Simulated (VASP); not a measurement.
Set up this calculation in VASP 6.6.1, as the native input.

```
Task                   : single point
Functional             : PBE
Potentials or basis    : VASP PAW PBE potentials, release 64 (Ca_sv, Au, Ge_d)
Cutoff                 : 520 eV
k mesh                 : 3 × 3 × 3
Occupations            : fermi-dirac, width 0.1 eV
Spin                   : no spin polarisation
Dipole correction      : no
Further INCAR settings : ALGO = Fast; EDIFF = 1e-07; NBANDS = 71
```

The structure of CaGe2Au2 lies in POSCAR:

```
CaGe2Au2
1.0
    6.4935440000      1.0587020000      0.6691940000
    0.2521650000      5.3147030000     -0.5735480000
   -0.0154100000     -0.3232370000      6.4337790000
Ca Au Ge
2 4 4
Direct
    0.7147937540      0.4331770551      0.3525492781
    0.1031422471      0.7470078156      0.7594383745
    0.6798975572      0.9583394335      0.5906791793
    0.2747773369      0.5262364025      0.3142848847
    0.9367883468      0.8569717187      0.2176912316
    0.0874224768      0.2770374743      0.0179659097
    0.4901426327      0.2801009300      0.9442831063
    0.9613087346      0.2501490157      0.6515504232
    0.3628248627      0.8763468386      0.0880733944
    0.7284067036      0.6104374356      0.9392560383
```

The cell was built by a generator and needn't be a form met in nature.

The input as run:

INCAR

```
SYSTEM = CaGe2Au2
PREC     = Accurate       ! precision mode
ENCUT    = 520            ! plane-wave cutoff, eV
EDIFF    = 1E-7           ! SCF threshold, eV
ISMEAR   = -1             ! smearing method
SIGMA    = 0.1            ! smearing width, eV
LREAL    = .False.        ! projectors in reciprocal space
LASPH    = .True.         ! aspherical terms in the spheres
NELM     = 80             ! most SCF steps
ALGO     = Fast           ! electronic algorithm
ISIF     = 2              ! what is computed and relaxed
LWAVE    = .False.        ! write WAVECAR
LCHARG   = .False.        ! write CHGCAR
GGA      = PE             ! functional
NBANDS   = 71             ! bands
```

KPOINTS

```
Automatic mesh
0
Gamma
  3 3 3
  0 0 0
```

Potentials or basis: VASP PAW PBE potentials, release 64 (Ca_sv, Au, Ge_d).

The run is started by

```console
$ cat potpaw_PBE.64/Ca_sv/POTCAR potpaw_PBE.64/Au/POTCAR potpaw_PBE.64/Ge_d/POTCAR > POTCAR
$ mpirun -np 1 vasp_std > vasp.out
```

It gave:

```yaml
Pressure: 5.9 GPa
Largest_force: 1.027 eV/Å
Band_gap_on_the_k_mesh: none (metal or under the smearing width)
```

Caveat: the k mesh is coarse (spacing up to 0.41 Å⁻¹), so the values aren't converged.

Run time: 17 min on 1 thread of AMD EPYC 9R45 96-Core Processor (Zen 5), on a shared host, peak memory 0.38 GiB.
